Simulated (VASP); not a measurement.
FeGe (B20): the band gap from VASP (plane waves, PAW) at several levels of theory. Gaps are without spin-orbit coupling. The LDA run is non-magnetic (no moments on Fe), and its small gap belongs to that state; the PBE, PBEsol and r2SCAN runs are ferromagnetic, with about 1.1, 1.1 and 2.2 μB per Fe. Real B20 FeGe is a magnetic metal. Each level names its cell: its own relaxed one, PBE's, or the starting one. A gap is the smallest over the k-mesh and a band path; hybrids may have named points in place of the path, and GW has the mesh alone.

| level | band gap (eV) |
|---|---|
| LDA (own cell) | 0.09 |
| PBE (own cell) | 0 (metallic) |
| PBEsol (own cell) | 0 (metallic) |
| r2SCAN (own cell) | 0 (metallic) |

The cell of the LDA (own cell) run:

Space group P2₁3 (No. 198); a = 4.537 Å, b = 4.537 Å, c = 4.537 Å, α = 90.00°, β = 90.00°, γ = 90.00°

| atom | site | symmetry | x | y | z |
|---|---|---|---|---|---|
| Fe | 4a | .3. | 0.1349 | 0.1349 | 0.1349 |
| Ge | 4a | .3. | 0.8386 | 0.8386 | 0.8386 |

Only levels that ran to the end are used. Left out are those held back, those with too coarse a band path, GW runs whose mesh misses a band edge, hybrids' fits of cells that aren't cubic and levels without matching references; a question may draw on a part of the rest.

The compound is FeGe in the B20 structure.
